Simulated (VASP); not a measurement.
```
BN
1.0
    1.27317    -2.20520     0.00000
    1.27317     2.20520     0.00000
    0.00000     0.00000     4.21165
B N
2 2
Direct
  0.66667   0.33333   0.50022
  0.33333   0.66667   0.00022
  0.66667   0.33333   0.87478
  0.33333   0.66667   0.37478
```

Computed with r2SCAN meta-GGA, VASP's PBE PAW potentials (set 64) (plane waves; VASP). Numerical set-up: 600 eV cut-off, 18×18×8 Γ-centred mesh, Gaussian smearing of 0.050 eV, potentials B N.

Each row applies one change to this cell, which was relaxed at other settings and keeps the small stress of the first row; at a fixed cut-off the stress holds a Pulay part, so it need not integrate to ΔE exactly. Stress is in GPa, positive when the cell is compressed; gaps are those on the k-mesh, and 0.00 means metallic.

```csv
change,ΔE (meV/atom),σxx,σyy,σzz,"largest shear component, with its sign (GPa)",gap (eV)
none,0.0,0.16,0.16,0.16,0.00,5.72
shear strain γ_xy = +0.5 % with the ions relaxed,0.2,0.09,0.10,0.08,-2.10,5.70
shear strain γ_xy = -0.5 % with the ions relaxed,0.2,0.09,0.10,0.08,2.10,5.70
shear strain γ_xy = +1.0 % with the ions relaxed,0.8,0.11,0.15,0.08,-4.20,5.68
shear strain γ_xy = -1.0 % with the ions relaxed,0.8,0.11,0.15,0.08,4.20,5.68
shear strain γ_xy = +1.5 % with the ions relaxed,1.7,0.14,0.23,0.07,-6.29,5.67
shear strain γ_xy = -1.5 % with the ions relaxed,1.7,0.14,0.23,0.07,6.29,5.67
shear strain γ_xy = -2.0 % with the ions relaxed,3.1,0.16,0.35,0.06,8.38,5.65
shear strain γ_xy = -3.0 % with the ions relaxed,7.0,0.26,0.69,0.03,12.57,5.61
```

Failed runs are left out, and for metals the shear rows, which the mesh's noise covers.

The compound is BN in the wurtzite structure, a metastable high-pressure form.
